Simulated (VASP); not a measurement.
Here is a VASP 6.6.1 calculation.

INCAR

```
SYSTEM = Ga8SbP7
PREC = Accurate ; ENCUT = 520
EDIFF = 1E-6 ; ISMEAR = -1
SIGMA = 0.05 ; LREAL = Auto
LASPH = .TRUE. ; NELM = 100
ALGO = Fast ; ISIF = 2
LWAVE = .FALSE. ; LCHARG = .FALSE.
GGA = PE ; NBANDS = 86
```

Contents of KPOINTS:

```
regular mesh
0
G
  5 5 1
  0 0 0
```

The input POSCAR:

```
Ga8SbP7
1.0
    1.8115140000      3.1469010000     -0.0265060000
   -1.8204630000      3.1520680000     -0.0212910000
   -0.0311360000     -2.2801930000     23.3685570000
Ga P Sb
8 7 1
Direct
    0.0087663002      0.3206297027      0.3419760102
    0.1903000233     -0.1607726874      0.0027905053
    0.1703112404      0.2209988302      0.7557811788
    0.4742535229      0.5541306730      0.5141479022
    0.5757805366      0.5866825013      0.8795836515
    0.7817792644      0.6172197907      0.1249129789
    0.8701594073      0.8799439397      0.6424577406
    0.4397251061      0.4164662104      0.2408099625
    0.1149697760     -0.0474041666      0.0946136343
    0.2394945178      0.2138390605      0.8492604780
    0.8797152923      0.4871247935      0.9756842542
    0.5544742391      0.5305218712      0.6126159281
    0.7673016288      0.7184113575      0.2172516597
    0.3564877469      0.6639694757      0.3401105014
    0.8277113317      0.8912539424      0.7338399202
    0.1203224184      0.2201533894      0.4549282419
```

Potentials or basis: VASP PAW PBE potentials, release 64 (Ga_d, P, Sb).

Launch:

```console
$ cat potpaw_PBE.64/Ga_d/POTCAR potpaw_PBE.64/P/POTCAR potpaw_PBE.64/Sb/POTCAR > POTCAR
$ mpirun -np 1 vasp_std > vasp.out
```

Q: Predict the pressure.

A: 33.0 GPa.

Q: Predict the band gap on the k mesh.

A: None (metal or under the smearing width).

Q: What does it give for the largest force?

A: 3.224 eV/Å.

Forces in eV/Å, atoms in the order of the input:
```
Ga   0.214  2.053  0.663
Ga   1.030  1.377 -0.220
Ga  -0.425  0.786  0.592
Ga  -0.191  0.496  0.816
Ga   1.615 -0.785  1.394
Ga  -0.005  1.190 -0.698
Ga   0.870  1.307 -0.941
Ga   0.552 -1.052  1.366
P   -0.205 -1.263  0.766
P   -1.095  1.259  0.602
P   -1.759 -1.781 -2.031
P   -0.902 -1.316 -1.821
P   -0.874  1.231  0.045
P    0.283 -2.207 -0.709
P    0.529 -0.643 -0.184
Sb   0.362 -0.652  0.361
```

Caveat: the k mesh is coarse (spacing up to 0.40 Å⁻¹), so the values aren't converged; the pressure on the cell as given is tens of GPa. Spin-orbit coupling is left out, which matters for the levels of Sb.

The PBE single point behind this (16 atoms in its input) needed 11 min on one MPI rank of Intel Xeon Platinum 8488C (Sapphire Rapids). The host was shared with other jobs.
